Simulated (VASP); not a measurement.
Level of theory: r2SCAN meta-GGA, VASP's PBE PAW potentials (set 64) (plane waves; VASP 6.6.1).

VASP ran on this input.

### KPOINTS
```
Automatic mesh
0
Gamma
11 11 11
0 0 0
```

### POSCAR
```
Hg
1
    2.5227763375    -1.8271885001    -0.0229261658
    2.5227763375     1.8271885001    -0.0229261658
    1.2256189171     0.0000000000     2.8638087809
Hg
1
Direct
  0.0000000000   0.0000000000   0.0000000000
```

### INCAR
```
SYSTEM  =  Hg
PREC  =  Accurate; ENCUT  =  400; LREAL  =  F
LASPH  =  T
EDIFF  =  1E-6; NELM  =  100; ALGO  =  Normal
LMAXMIX  =  6; LMIXTAU  =  T
ISMEAR  =  1; SIGMA  =  0.1
METAGGA  =  R2SCAN
IBRION  =  2; NSW  =  60; ISIF  =  3
EDIFFG  =  -0.01
LWAVE  =  F; LCHARG  =  F
```

POTCAR, in this order: Hg (PBE.64 set). Program: vasp_std.

The run wrote:

File OUTCAR:
```
 ion  position               nearest neighbor table
   1  0.000  0.000  0.000-
  LATTYP: Found a trigonal (rhomboedric) cell.
 ALAT       =     3.1150509568
 COS(alpha) =     0.3118764142
 Subroutine PRICEL returns:
 Original cell was already a primitive cell.
 Subroutine GETGRP returns: Found 12 space group operations
The static configuration has the point symmetry D_3d.
The dynamic configuration has the point symmetry D_3d.
 Subroutine INISYM returns: Found 12 space group operations
 Subroutine IBZKPT returns following result:
 Found    146 irreducible k-points:

 Following reciprocal coordinates:
            Coordinates               Weight
  0.000000  0.000000  0.000000      1.000000
  0.090909 -0.000000 -0.000000      6.000000
  0.181818 -0.000000 -0.000000      6.000000
  0.272727 -0.000000  0.000000      6.000000
  0.363636 -0.000000 -0.000000      6.000000
  0.454545 -0.000000  0.000000      6.000000
  0.090909  0.090909 -0.000000      6.000000
  0.181818  0.090909 -0.000000     12.000000
  0.272727  0.090909  0.000000     12.000000
...
```

File OSZICAR:
```
...
       N       E                     dE             d eps       ncg     rms          rms(c)
DAV:   1    -0.493532884425E+02   -0.23058E-02   -0.14981E-01  3102   0.395E+00    0.276E-01
DAV:   2    -0.493512605156E+02    0.20279E-02   -0.20830E-03  2964   0.643E-01    0.138E-01
DAV:   3    -0.493511283534E+02    0.13216E-03   -0.10084E-03  2976   0.364E-01    0.608E-02
DAV:   4    -0.493509917150E+02    0.13664E-03   -0.28035E-04  2952   0.186E-01    0.145E-02
DAV:   5    -0.493510953449E+02   -0.10363E-03   -0.21908E-04  2946   0.152E-01    0.156E-02
DAV:   6    -0.493511518763E+02   -0.56531E-04   -0.34762E-05  2928   0.678E-02    0.471E-03
DAV:   7    -0.493511585125E+02   -0.66361E-05   -0.39410E-06  2966   0.207E-02    0.941E-04
DAV:   8    -0.493511584365E+02    0.75930E-07   -0.24671E-07  1614   0.568E-03
  10 F= -.49351158E+02 E0= -.49351148E+02  d E =-.259587E-03
       N       E                     dE             d eps       ncg     rms          rms(c)
DAV:   1    -0.493595543560E+02   -0.83958E-02   -0.59890E-01  3096   0.790E+00    0.553E-01
DAV:   2    -0.493515788776E+02    0.79755E-02   -0.81775E-03  2980   0.128E+00    0.275E-01
DAV:   3    -0.493510969219E+02    0.48196E-03   -0.39337E-03  2972   0.722E-01    0.122E-01
DAV:   4    -0.493505332574E+02    0.56366E-03   -0.10920E-03  2972   0.370E-01    0.284E-02
DAV:   5    -0.493509565103E+02   -0.42325E-03   -0.86193E-04  2948   0.301E-01    0.310E-02
DAV:   6    -0.493511797364E+02   -0.22323E-03   -0.12704E-04  2934   0.131E-01    0.974E-03
DAV:   7    -0.493512034012E+02   -0.23665E-04   -0.13756E-05  2982   0.386E-02    0.193E-03
DAV:   8    -0.493512031792E+02    0.22198E-06   -0.86155E-07  3018   0.104E-02
  11 F= -.49351203E+02 E0= -.49351176E+02  d E =-.304330E-03
       N       E                     dE             d eps       ncg     rms          rms(c)
DAV:   1    -0.493514178938E+02   -0.21449E-03   -0.15301E-02  3098   0.126E+00    0.863E-02
DAV:   2    -0.493512194390E+02    0.19845E-03   -0.19389E-04  2972   0.196E-01    0.436E-02
DAV:   3    -0.493512058190E+02    0.13620E-04   -0.10178E-04  2972   0.116E-01    0.179E-02
DAV:   4    -0.493511937846E+02    0.12034E-04   -0.27584E-05  2960   0.595E-02    0.463E-03
DAV:   5    -0.493512037828E+02   -0.99983E-05   -0.20923E-05  2948   0.479E-02    0.499E-03
DAV:   6    -0.493512092219E+02   -0.54391E-05   -0.35446E-06  2936   0.224E-02    0.149E-03
DAV:   7    -0.493512098495E+02   -0.62763E-06   -0.36091E-07  1770   0.638E-03
  12 F= -.49351210E+02 E0= -.49351189E+02  d E =-.311000E-03
       N       E                     dE             d eps       ncg     rms          rms(c)
DAV:   1    -0.493520575051E+02   -0.84828E-03   -0.61173E-02  3096   0.252E+00    0.172E-01
DAV:   2    -0.493512628340E+02    0.79467E-03   -0.77413E-04  2974   0.393E-01    0.872E-02
DAV:   3    -0.493512125004E+02    0.50334E-04   -0.41254E-04  2968   0.232E-01    0.359E-02
DAV:   4    -0.493511649788E+02    0.47522E-04   -0.10996E-04  2966   0.117E-01    0.930E-03
DAV:   5    -0.493512053153E+02   -0.40337E-04   -0.82998E-05  2942   0.931E-02    0.985E-03
DAV:   6    -0.493512265085E+02   -0.21193E-04   -0.13040E-05  2936   0.421E-02    0.297E-03
DAV:   7    -0.493512290135E+02   -0.25049E-05   -0.15426E-06  2966   0.130E-02    0.597E-04
DAV:   8    -0.493512289836E+02    0.29838E-07   -0.88769E-08  1518   0.327E-03
  13 F= -.49351229E+02 E0= -.49351229E+02  d E =-.330134E-03
       N       E                     dE             d eps       ncg     rms          rms(c)
DAV:   1    -0.493544915496E+02   -0.32625E-02   -0.24467E-01  3094   0.503E+00    0.345E-01
DAV:   2    -0.493512999078E+02    0.31916E-02   -0.30395E-03  2978   0.784E-01    0.176E-01
DAV:   3    -0.493510912690E+02    0.20864E-03   -0.16808E-03  2970   0.471E-01    0.725E-02
DAV:   4    -0.493509017242E+02    0.18954E-03   -0.44386E-04  2970   0.236E-01    0.187E-02
DAV:   5    -0.493510645988E+02   -0.16287E-03   -0.33642E-04  2940   0.188E-01    0.198E-02
DAV:   6    -0.493511517235E+02   -0.87125E-04   -0.55219E-05  2932   0.873E-02    0.580E-03
DAV:   7    -0.493511624139E+02   -0.10690E-04   -0.66074E-06  2958   0.272E-02    0.121E-03
DAV:   8    -0.493511622917E+02    0.12226E-06   -0.36459E-07  1638   0.661E-03
  14 F= -.49351162E+02 E0= -.49351164E+02  d E =-.263442E-03
       N       E                     dE             d eps       ncg     rms          rms(c)
DAV:   1    -0.493538138773E+02   -0.26515E-02   -0.18829E-01  3096   0.440E+00    0.297E-01
DAV:   2    -0.493513499649E+02    0.24639E-02   -0.22937E-03  2976   0.666E-01    0.154E-01
DAV:   3    -0.493511574743E+02    0.19249E-03   -0.13372E-03  2970   0.417E-01    0.604E-02
DAV:   4    -0.493510398151E+02    0.11766E-03   -0.34747E-04  2964   0.208E-01    0.170E-02
DAV:   5    -0.493511589238E+02   -0.11911E-03   -0.25043E-04  2944   0.162E-01    0.175E-02
DAV:   6    -0.493512229891E+02   -0.64065E-04   -0.44547E-05  2934   0.780E-02    0.483E-03
DAV:   7    -0.493512322487E+02   -0.92596E-05   -0.56060E-06  2956   0.251E-02    0.109E-03
DAV:   8    -0.493512321852E+02    0.63489E-07   -0.25445E-07  1608   0.547E-03
  15 F= -.49351232E+02 E0= -.49351237E+02  d E =-.333336E-03
       N       E                     dE             d eps       ncg     rms          rms(c)
DAV:   1    -0.493512566433E+02   -0.24395E-04   -0.16987E-03  3094   0.419E-01    0.285E-02
DAV:   2    -0.493512346028E+02    0.22041E-04   -0.21442E-05  2970   0.652E-02    0.146E-02
DAV:   3    -0.493512331773E+02    0.14254E-05   -0.11840E-05  2974   0.389E-02    0.593E-03
DAV:   4    -0.493512318466E+02    0.13307E-05   -0.31426E-06  2974   0.193E-02    0.159E-03
DAV:   5    -0.493512329883E+02   -0.11417E-05   -0.23169E-06  2942   0.151E-02    0.162E-03
DAV:   6    -0.493512335243E+02   -0.53597E-06   -0.32258E-07  1764   0.646E-03
  16 F= -.49351234E+02 E0= -.49351242E+02  d E =-.334675E-03
       N       E                     dE             d eps       ncg     rms          rms(c)
DAV:   1    -0.493522181888E+02   -0.98520E-03   -0.24078E-02  3174   0.197E+00    0.228E-01
DAV:   2    -0.493512866930E+02    0.93150E-03   -0.26979E-03  3122   0.701E-01    0.682E-02
DAV:   3    -0.493512759475E+02    0.10745E-04   -0.14941E-04  2994   0.149E-01    0.639E-02
DAV:   4    -0.493511967816E+02    0.79166E-04   -0.96579E-05  3034   0.104E-01    0.630E-03
DAV:   5    -0.493512678249E+02   -0.71043E-04   -0.55382E-05  2968   0.821E-02    0.412E-03
DAV:   6    -0.493512719806E+02   -0.41557E-05   -0.19302E-06  2954   0.137E-02    0.220E-03
DAV:   7    -0.493512725037E+02   -0.52310E-06   -0.26420E-07  1514   0.558E-03
  17 F= -.49351273E+02 E0= -.49351259E+02  d E =-.389794E-04
       N       E                     dE             d eps       ncg     rms          rms(c)
DAV:   1    -0.493520367919E+02   -0.76481E-03   -0.19077E-02  3174   0.175E+00    0.203E-01
DAV:   2    -0.493512983302E+02    0.73846E-03   -0.21385E-03  3116   0.624E-01    0.606E-02
DAV:   3    -0.493512901009E+02    0.82293E-05   -0.11818E-04  2994   0.133E-01    0.569E-02
DAV:   4    -0.493512280702E+02    0.62031E-04   -0.75817E-05  3030   0.924E-02    0.561E-03
DAV:   5    -0.493512837872E+02   -0.55717E-04   -0.43314E-05  2960   0.726E-02    0.366E-03
DAV:   6    -0.493512870646E+02   -0.32774E-05   -0.15229E-06  2956   0.122E-02    0.195E-03
DAV:   7    -0.493512874570E+02   -0.39235E-06   -0.20334E-07  1500   0.488E-03
  18 F= -.49351287E+02 E0= -.49351256E+02  d E =-.539327E-04
       N       E                     dE             d eps       ncg     rms          rms(c)
DAV:   1    -0.493513070366E+02   -0.19972E-04   -0.48182E-04  3174   0.279E-01    0.325E-02
DAV:   2    -0.493512882491E+02    0.18787E-04   -0.53843E-05  3102   0.990E-02    0.960E-03
DAV:   3    -0.493512881419E+02    0.10726E-06   -0.29972E-06  2966   0.211E-02
  19 F= -.49351288E+02 E0= -.49351254E+02  d E =-.546176E-04
```

File OUTCAR:
```
------------------------ aborting loop because EDIFF is reached ----------------------------------------
  FORCE on cell =-STRESS in cart. coord.  units (eV):
  Direction    XX          YY          ZZ          XY          YZ          ZX
  --------------------------------------------------------------------------------------
  Total       -0.0084955     -0.0052956     -0.0059417      0.0000000     -0.0000000     -0.0014379
  in kB       -0.5106902     -0.3183314     -0.3571718      0.0000000     -0.0000000     -0.0864365
  external PRESSURE =      -0.3953978 kB  Pullay stress =       0.0000000 kB
  volume of cell :       26.65
      direct lattice vectors                 reciprocal lattice vectors
     2.448242037 -1.870631063 -0.083915656     0.201533252 -0.267289478 -0.078624436
     2.448242037  1.870631063 -0.083915656     0.201533252  0.267289478 -0.078624436
     1.120243888 -0.000000000  2.871453266     0.011779258 -0.000000000  0.343660254
 POSITION                                       TOTAL-FORCE (eV/Angst)
 -----------------------------------------------------------------------------------
      0.00000     -0.00000      0.00000        -0.000000      0.000000      0.000000
 -----------------------------------------------------------------------------------
    total drift:                                0.000000      0.000000      0.000000
  FREE ENERGIE OF THE ION-ELECTRON SYSTEM (eV)
  ---------------------------------------------------
  free  energy   TOTEN  =       -49.3512881419 eV

  energy  without entropy=      -49.3511845371  energy(sigma->0) =      -49.35125361

 reached required accuracy - stopping structural energy minimisation
```
(Selected blocks of OUTCAR.)

File CONTCAR:
```
Hg
   1.00000000000000
     2.4482420366380135   -1.8706310628766478   -0.0839156562590919
     2.4482420366380135    1.8706310628766478   -0.0839156562590918
     1.1202438884635140   -0.0000000000000001    2.8714532664978014
  Hg
     1
Direct
     0.0000000000000000    0.0000000000000000    0.0000000000000000
```

**OUTCAR**
```
 val. band max:        1.8659154559   @ k =  -0.4545   0.4545   0.0000

 cond. band min:       1.9115008424   @ k =  -0.4545   0.1818   0.1818


 Fermi energy:         1.8767262489

 k-point     1 :       0.0000    0.0000    0.0000
  band No.  band energies     occupation
      1      -6.7287      2.00000
      2      -6.0730      2.00000
      3      -6.0730      2.00000
      4      -4.6225      2.00000
      5      -4.6068      2.00000
      6      -4.6068      2.00000
      7      13.2766      0.00000
      8      13.2766      0.00000
      9      13.5387      0.00000
     10      17.4007      0.00000

 k-point     2 :       0.0909   -0.0000   -0.0000
  band No.  band energies     occupation
      1      -6.5731      2.00000
      2      -6.0635      2.00000
      3      -5.9958      2.00000
      4      -4.6373      2.00000
      5      -4.6318      2.00000
      6      -4.6122      2.00000
      7      11.6146      0.00000
      8      13.3985      0.00000
      9      13.5977      0.00000
     10      18.0038      0.00000

 k-point     3 :       0.1818   -0.0000   -0.0000
  band No.  band energies     occupation
      1      -6.3133      2.00000
      2      -6.0427      2.00000
      3      -5.5801      2.00000
      4      -4.7114      2.00000
      5      -4.6468      2.00000
      6      -4.6197      2.00000
      7       8.7988      0.00000
      8      13.6968      0.00000
      9      13.8439      0.00000
     10      18.5503      0.00000

 k-point     4 :       0.2727   -0.0000    0.0000
  band No.  band energies     occupation
      1      -6.2181      2.00000
      2      -6.0281      2.00000
      3      -4.7898      2.00000
      4      -4.7071      2.00000
      5      -4.6408      2.00000
      6      -4.5166      2.00000
      7       5.9730      0.00000
      8      13.9997      0.00000
      9      14.0752      0.00000
     10      19.2080      0.00000

 k-point     5 :       0.3636   -0.0000   -0.0000
...
```

Unless said otherwise, spin-orbit coupling is left out, though it shifts the bands of the heavy elements here.

The compound is Hg in the a10 structure. This run relaxes it. Symmetry was kept, so distortions that lower it aren't found. The start is the result of an earlier pass.
